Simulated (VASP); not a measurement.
Data:

```
CaF2
1.0
    0.00000     2.72679     2.72679
    2.72679     0.00000     2.72679
    2.72679     2.72679     0.00000
Ca F
1 2
Direct
  0.00000   0.00000   0.00000
  0.25000   0.25000   0.25000
  0.75000   0.75000   0.75000
```

Calculation: r2SCAN meta-GGA, VASP's PBE PAW potentials (set 64) (plane waves; VASP). Settings: 600 eV cut-off, 6×6×6 Γ-centred mesh, Gaussian smearing of 0.050 eV, potentials Ca_sv F.

Energy and stress use the plane-wave basis of the starting cell.

Task: The ions, cell shape and volume at an external pressure of 20.0 GPa are relaxed. What does this cell relax into?

Result: 
```
CaF2
1.0
    0.00000     2.58682     2.58682
    2.58682     0.00000     2.58682
    2.58682     2.58682     0.00000
Ca F
1 2
Cartesian
  0.00000   0.00000   0.00000
  1.29341   1.29341   1.29341
  3.88023   3.88023   3.88023
```
Space group Fm-3m (225), at a tolerance of 0.03 Å.

Task: How do energy and volume change from the first to the last step?

Result: The energy (σ→0) changes by +104.5 meV/atom and the volume by -14.6 %, in 6 ionic steps.

The compound is CaF2 in the fluorite structure. This run relaxes it under an external pressure of 20 GPa. Symmetry was kept, so distortions that lower it aren't found. At this pressure fluorite is metastable: CaF2 transforms to the denser cotunnite structure, which this relaxation can't reach.
